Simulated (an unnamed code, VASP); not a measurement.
# W9Se17: VASP beside the unnamed code, part 2 of 2

One calculation is typed for both programs; each brings its own data sets. How far apart do they land? The cell is taken from a series of runs on this material, whose earlier steps may have relaxed, scaled, displaced or heated it; both programs get it as it stands.

VASP 6.6.1 and the unnamed code.

So far: Starting point; VASP: single point, HSE06.

## 3. The unnamed code: single point, HSE06

Level of this step: the unnamed code beside VASP: Kohn-Sham DFT, plane waves, HSE06 (unnamed code).

The unnamed code runs on its PAW soft_1 files.

The same cell, functional and mesh now go to the unnamed code, which takes its cutoff from its data sets.

File input.yaml:

```yaml
crystal:
  lattice:
    - [9.96, 0.0, 0.0]
    - [-4.98, 8.6256130217, 0.0]
    - [0.0, 0.0, 30.3]
  atoms:
    - { symbol: W, position: [0.1179130402, 0.2154202931, 0.5001346539] }
    - { symbol: W, position: [0.1106580546, 0.5553290273, 0.5025573574] }
    - { symbol: W, position: [0.1179130402, 0.9024927471, 0.5001346539] }
    - { symbol: W, position: [0.4308405862, 0.2154202931, 0.5001346539] }
    - { symbol: W, position: [0.442894695, 0.5524560566, 0.5014839856] }
    - { symbol: W, position: [0.442894695, 0.8904386384, 0.5014839856] }
    - { symbol: W, position: [0.778004306, 0.2226752787, 0.5025573574] }
    - { symbol: W, position: [0.778004306, 0.5553290273, 0.5025573574] }
    - { symbol: W, position: [0.7808772767, 0.8904386384, 0.5014839856] }
    - { symbol: Se, position: [0.2222016371, 0.4358874235, 0.5566497352] }
    - { symbol: Se, position: [0.2222016371, 0.7863142136, 0.5566497352] }
    - { symbol: Se, position: [0.5470191197, 0.1111316962, 0.5566497352] }
    - { symbol: Se, position: [0.5470191197, 0.4358874235, 0.5566497352] }
    - { symbol: Se, position: [0.5555555556, 0.7777777778, 0.5564651489] }
    - { symbol: Se, position: [0.8974459098, 0.1111316962, 0.5566497352] }
    - { symbol: Se, position: [0.8888888889, 0.4444444444, 0.5582045711] }
    - { symbol: Se, position: [0.8974459098, 0.7863142136, 0.5566497352] }
    - { symbol: Se, position: [0.2222222222, 0.1111111111, 0.4417954289] }
    - { symbol: Se, position: [0.2192277183, 0.4416092511, 0.4465454645] }
    - { symbol: Se, position: [0.2192277183, 0.7776184671, 0.4465454645] }
    - { symbol: Se, position: [0.5557148662, 0.1141056151, 0.4465454645] }
    - { symbol: Se, position: [0.5557148662, 0.4416092511, 0.4465454645] }
    - { symbol: Se, position: [0.5555555556, 0.7777777778, 0.4466208894] }
    - { symbol: Se, position: [0.8917240822, 0.1141056151, 0.4465454645] }
    - { symbol: Se, position: [0.8888888889, 0.4444444444, 0.4475619706] }
    - { symbol: Se, position: [0.8917240822, 0.7776184671, 0.4465454645] }
  periodic: [true, true, false]
kpoints:
  mp_grid: { grid: [2, 2, 1] }
hamiltonian:
  xc: hse06
  pseudopotentials: { kind: paw, paw: { folder: soft_1 } }
scf:
  occupations: { method: fixed }
  n_extra_bands: 7
output:
  eigenvalues: true
```

The run is started by

```console
$ dft run input.yaml --threads 3 --pin off --max-ram 92160MiB --backend cuda --events-out ev --progress --plain --runs-dir out --devices 1 --max-vram 13GiB
```

Numbers of over 12 decimals in the logs are rounded to 6 here.

Log:

```text
scf.n_extra_bands = 7 over 199 filled bands (N_el = 398.0): the run solves 206 bands
GPUs: using 1 of 1 available (devices: 1).
Engine: dft, x86_64-unknown-linux-gnu
Pseudopotentials: kind: paw
Pseudopotential: W, paw, valence charge 14, recommended cutoff 420 eV (normal), soft_1/W.paw
Pseudopotential: Se, paw, valence charge 16, recommended cutoff 420 eV (normal), soft_1/Se.paw
Functional definition: HSE06
  parameter a = 0.25
  parameter omega = 0.11/bohr
  exchange = pbe_x - a*pbe_x_sr(omega) + a*exact_x_sr(omega)
  correlation = pbe_c
davidson cushion auto → on  (no smearing: the cushion is to keep the highest requested band from converging to the state above it; pin scf.eigensolver.cushion to override)
device memory: the entry about to start is reckoned to put 8.2 GiB on a device that reports 37.4 GiB free (of which the cap on the GPU budget leaves the run 13.0 GiB)
GPU FFT provider: cuFFT
GPU libraries: cuBLAS 13.8.2, cuFFT 12.4.0, cuSOLVER 12.3.4
Crystal: 26 atoms, lattice volume = 2603.107 Å³
Basis set: ecut = 420 eV, 50993 PW (Γ)
Bands: 206, of which v1, the nominal top of the filled ones, is band 199 counted from 1 (198 counted from 0)
Symmetry: 6 space group operations
Space group: P3m1 (ITA 156), of the structure as read, at distance tolerance 1.4e-4 Å
k-points: 2 of 4
Non-local potential: W, projectors of the file, l = 0: 3, l = 1: 2, l = 2: 2, l = 3: 1
Non-local potential: Se, projectors of the file, l = 0: 2, l = 1: 2, l = 2: 3, l = 3: 1
PAW form: soft (Blöchl's): semilocal exchange-correlation on the pseudo side does not see the compensation charge
PAW frozen core: W, regenerated for the run's functional, and the local potential with it (the file was generated under x = pbe(κ = 0.804, μ = 0.219515), c = pbe(β = 0.066725))
PAW frozen core: Se, regenerated for the run's functional, and the local potential with it (the file was generated under x = pbe(κ = 0.804, μ = 0.219515), c = pbe(β = 0.066725))
PAW one-centre angular grid: W, 590 points (default); XC on 64 Gauss nodes
PAW one-centre angular grid: Se, 590 points (default); XC on 64 Gauss nodes
Initial density: superposition of atomic densities (neutral atoms: chi_scale 0, normalization atom)
Initial wavefunctions: pseudopotential atomic-orbital guess
GPU buffer pool allocated for 1119744 grid points (all kernels)
GPU transforms: local potential and band sums: pruned to the plane-wave sphere, on 72×72×216
Functional: x = pbe(κ = 0.804, μ = 0.219515), c = pbe(β = 0.066725), warm-up for x = pbe(κ = 0.804, μ = 0.219515) + 0.25 (exact − pbe) at short range (hse, ω = 0.207870 Å⁻¹), c = pbe(β = 0.066725); HSE06 as pw.x's `hse` composes it (authors' and Libxc's form: `xc: wpbeh`)
iter 1 solved again at ethr=1.94e-3 eV; its pass at ethr=1.00e-1 eV (dr2=7.71e0 eV) is discarded
SCF iter   1: F=—  HF=-186462.848719 eV  |F-HF|=—  |Δ(HF+E_count)|=         —  Δρ=1.66e-2  dr2=8.84e0  ethr=1.94e-3  ⟨swp⟩=8.5  Hψ=2291  notcnv=0
preconditioner: auto → none  [insulator: Δε(μ)=1.301 eV  Ē_g=7.139 eV  n_scr=348 (ndim 8)  ℏωp=9.1 eV  f_vac=0.762]
SCF iter   2: F=—  HF=-186460.322947 eV  |F-HF|=—  |Δ(HF+E_count)|=    2.53e0  Δρ=6.89e-3  dr2=1.04e0  ethr=1.94e-3  ⟨swp⟩=4.5  Hψ=1061  notcnv=0
SCF iter   3: F=—  HF=-186460.669914 eV  |F-HF|=—  |Δ(HF+E_count)|=   3.47e-1  Δρ=5.91e-3  dr2=4.67e0  ethr=2.61e-4  ⟨swp⟩=5.0  Hψ=1100  notcnv=0  recentre
SCF iter   4: F=—  HF=-186460.371975 eV  |F-HF|=—  |Δ(HF+E_count)|=   2.98e-1  Δρ=3.77e-3  dr2=1.89e0  ethr=2.61e-4  ⟨swp⟩=5.0  Hψ=1086  notcnv=0
SCF iter   5: F=—  HF=-186460.240239 eV  |F-HF|=—  |Δ(HF+E_count)|=   1.32e-1  Δρ=1.63e-3  dr2=3.90e-1  ethr=2.61e-4  ⟨swp⟩=5.0  Hψ=967  notcnv=0  defer=1
iter 6 solved again at ethr=4.49e-6 eV; its pass at ethr=9.80e-5 eV (dr2=1.79e-2 eV) is discarded
SCF iter   6: F=—  HF=-186460.201002 eV  |F-HF|=—  |Δ(HF+E_count)|=   3.92e-2  Δρ=6.51e-4  dr2=1.93e-2  ethr=4.49e-6  ⟨swp⟩=4.0  Hψ=1963  notcnv=0
SCF iter   7: F=—  HF=-186460.199821 eV  |F-HF|=—  |Δ(HF+E_count)|=   1.18e-3  Δρ=4.81e-4  dr2=4.87e-3  ethr=4.49e-6  ⟨swp⟩=3.0  Hψ=946  notcnv=0
SCF iter   8: F=—  HF=-186460.199486 eV  |F-HF|=—  |Δ(HF+E_count)|=   3.34e-4  Δρ=2.86e-4  dr2=1.58e-3  ethr=1.22e-6  ⟨swp⟩=3.0  Hψ=914  notcnv=0
[...]
SCF 1 stopped early in 10 iterations: F = -186460.199401 eV  dr2 = 4.76e-5
  greatest PAW one-centre occupation: 1.000 electrons in one spin orbital (limit 2), on the Se atom at site 17 (counted from 0), in its partial waves of l = 2
GPU FFT provider: cuFFT
GPU libraries: cuBLAS 13.8.2, cuFFT 12.4.0, cuSOLVER 12.3.4
Initial density: handed on by an earlier stage of this run
[...]
Frozen-core exchange: fock
[...]
preconditioner: auto → none  [insulator: Δε(μ)=1.745 eV  Ē_g=8.054 eV  n_scr=348 (ndim 8)  ℏωp=9.1 eV  f_vac=0.769]
[...]
SCF iter   3: F=—  HF=-186493.195307 eV  |F-HF|=—  |Δ(HF+E_count)|=   7.89e-5  Δρ=1.60e-5  dr2=6.23e-6  ethr=1.38e-9  ⟨swp⟩=6.0  Hψ=1308  notcnv=0
SCF iter   4: F=—  HF=-186493.195307 eV  |F-HF|=—  |Δ(HF+E_count)|=   7.21e-7  Δρ=4.66e-6  dr2=5.55e-6  ethr=1.19e-9  ⟨swp⟩=4.0  Hψ=1043  notcnv=0
SCF iter   5: F=—  HF=-186493.195306 eV  |F-HF|=—  |Δ(HF+E_count)|=   4.36e-7  Δρ=3.31e-6  dr2=4.71e-6  ethr=1.02e-9  ⟨swp⟩=3.5  Hψ=1019  notcnv=0
SCF iter   6: F=—  HF=-186493.195320 eV  |F-HF|=—  |Δ(HF+E_count)|=   1.40e-5  Δρ=7.10e-6  dr2=1.81e-6  ethr=3.79e-10  ⟨swp⟩=6.0  Hψ=1114  notcnv=0  defer=9
SCF iter   7: F=—  HF=-186493.195323 eV  |F-HF|=—  |Δ(HF+E_count)|=   2.92e-6  Δρ=5.18e-6  dr2=5.78e-7  ethr=3.79e-10  ⟨swp⟩=5.0  Hψ=997  notcnv=0  defer=9
SCF iter   8: F=-186493.195324 eV  HF=-186493.195324 eV  |F-HF|=3.18e-7  |Δ(HF+E_count)|=   7.50e-7  Δρ=2.08e-6  dr2=3.47e-7  ethr=1.14e-10  ⟨swp⟩=6.5  Hψ=1165  notcnv=0  defer=7
SCF 3 stopped early in 8 iterations: F = -186493.195324 eV  dr2 = 3.47e-7
hybrid outer 2: dexx = +1.721e-4 eV, tail = 1.53e-6 eV, Δε = 4.38e-3 eV (about 2.28e-4 eV left of the loop's levels)
GPU FFT provider: cuFFT
GPU libraries: cuBLAS 13.8.2, cuFFT 12.4.0, cuSOLVER 12.3.4
GPU buffer pool allocated for 1119744 grid points (all kernels)
GPU transforms: local potential and band sums: pruned to the plane-wave sphere, on 72×72×216
Exchange kernel: α = 0.2500, screened, ω = 0.2079 Å⁻¹, Wigner–Seitz truncation, v(0) = 1045.3466 eV·Å³, q-mesh 2×2×1, nearest image of the exchange supercell L = 19.92 Å, pair-density grid 45×45×135, without the augmentation charges, whose exchange is taken in its separable form by FFT convolution over the k-point mesh (sized by the pseudopotential files, 60×60×216 at the most), smooth part of the exact exchange by density-matrix convolution in up to 8.86 GiB of GPU memory as planned if the GPU has room (build and FFT work areas not counted)
Frozen-core exchange: fock
SCF iter   1: F=—  HF=-186493.195326 eV  |F-HF|=—  |Δ(HF+E_count)|=         —  Δρ=1.30e-6  dr2=1.68e-7  ethr=1.93e-9  ⟨swp⟩=7.0  Hψ=978  notcnv=0
preconditioner: auto → none  [insulator: Δε(μ)=1.746 eV  Ē_g=8.054 eV  n_scr=348 (ndim 8)  ℏωp=9.1 eV  f_vac=0.769]
SCF iter   2: F=—  HF=-186493.195326 eV  |F-HF|=—  |Δ(HF+E_count)|=   1.16e-7  Δρ=2.39e-6  dr2=8.41e-7  ethr=4.14e-11  ⟨swp⟩=8.0  Hψ=1170  notcnv=0
iter 3 solved again at ethr=1.79e-12 eV; its pass at ethr=4.14e-11 eV (dr2=7.12e-9 eV) is discarded
SCF iter   3: F=-186493.195326 eV  HF=-186493.195326 eV  |F-HF|=5.18e-9  |Δ(HF+E_count)|=   1.05e-7  Δρ=4.67e-7  dr2=7.20e-9  ethr=8.44e-12 (applied; sched 1.79e-12)  ⟨swp⟩=2.5  Hψ=2015  notcnv=0
SCF 4 converged in 3 iterations: F = -186493.195326 eV  dr2 = 7.20e-9
hybrid outer 3: dexx = +3.633e-8 eV, tail = 1.55e-8 eV, Δε = 3.62e-4 eV (about 6.37e-5 eV left of the loop's levels)
hybrid SCF converged: 3 outer / 20 inner (+10 warm-up), last move |dexx| = 3.63e-8 eV, tail = 1.55e-8 eV
Stability not checked: this state was not tested for a lower state beside it, because the functional holds exact exchange (a hybrid, or Hartree-Fock), whose exchange loop this test does not read (fock_operator; see scf.lower_state_search)
Free energy (F): -186493.195326 eV
Frozen-core exchange: fock
Harris-Foulkes:  -186493.195326 eV  (|F-HF|=5.18e-9)
Internal energy: -186493.195326 eV  (E = F + TS)
E sigma→0 (E₀):  -186493.195326 eV
Fermi energy:    -5.579527 eV
--- Per-component energies (eV) ---
  E_band       = -15442.690400
  E_kinetic    = 5633.995805
  E_local      = -1032733.565065  (includes V_loc(G=0)·N_el)
  E_nonlocal   = -6257.557459
  E_hartree    = 513615.974427
  E_xc         = -3079.642668
  E_vxc        = -2879.461160  (∫ρ·V_xc dr)
  E_exx        = -1523.890513  (= α·E_x^exact, valence–valence)
  E_paw        = -112640.088736  (= ΣΔE_a)
  E_vpaw       = -3390.267680  (= ΣTr[D̂ρ^β])
  E_aug_tail   = -0.004947  (compensation charges beyond the density's cutoff)
  E_ewald      = 450536.100391
  E_core_change = -44.516562  (= ΣΔE_core)
  E_smearing   = -0.000000  (= −TS)
  E_closure    = 0.000000  (closes the sum)
  Σ components = -186493.195326   (vs F -186493.195326, Δ=1.16e-10)
--- Band table (eV) ---
  k-point 0: bands = [... 195 lower, -6.2901, -5.6569, -5.5795, -5.5795, -3.8330, -3.8330, -3.5172, -3.5172, ... 3 higher]
  k-point 1: bands = [... 195 lower, -6.1446, -5.9956, -5.9766, -5.8518, -3.8165, -3.8005, -3.1591, -3.0561, ... 3 higher]
  the weakly bound empty levels are not read free of the cell's end (exact_exchange)
```

The job ended after 87 s (1 × NVIDIA H100 80GB HBM3 (shared by up to 6 runs) with 3 threads of AMD EPYC 7R13 (Zen 3), shared host; peak memory 3.8 GiB).

## 4. Differences

Known differences besides the potentials themselves: exact exchange at q = 0 is treated differently, which shows on coarse meshes; VASP keeps PBE cores, the unnamed code makes them for the functional; fixed occupations in the unnamed code, narrow Gaussian smearing in VASP; the unnamed code cuts the interaction across the vacuum, VASP repeats the sheet with a dipole correction (LDIPOL); the data sets hold 398 valence electrons in the unnamed code (on its PAW soft_1 files) and 156 in VASP; the cutoff is 420 eV in the unnamed code and 400 eV in VASP (PREC = Accurate, projectors in real space); VASP takes a coarser grid for exact exchange (PRECFOCK = Fast). Total energies have different zeros and are not compared.

Compared:

| quantity | unnamed code | VASP | difference |
| --- | --- | --- | --- |
| gap on the k mesh (eV) | 1.746 | 1.722 | +0.025 |

A gap on the mesh is an upper bound, since the band edges may lie between its points; neither run holds spin-orbit coupling, which can move the band edges of a compound of W. Where the cell holds vacuum, a pressure given here is an average over it and none of the material.

## 5. Results

```json
{"difference in gap on the k mesh (single point, HSE06)": "0.025 eV"}
```

In words: The difference in gap on the k mesh is 0.025 eV (single point, HSE06), within the 0.08 eV picked in this series as the mark of a large difference. The data sets hold unlike numbers of valence electrons (398 in the unnamed code and 156 in VASP), so part of the differences may come from the potentials. How closely two codes agree says nothing of how well the functional describes the real material.

[Lines on the potential files, build, host, timing and source positions are cut from VASP's logs without a mark.]

[Logs are printed without paths, hosts, clocks, repeated set-up lines and the standing remarks that a program may print on its own settings, such as how far it seeks lower states.]

[Hosts, paths, dates, database ids (printed as entryN), source tags and the programs' standing remarks are cut or masked in the printed files.]

[VASP runs that did not converge can be left out without a line of their own.]
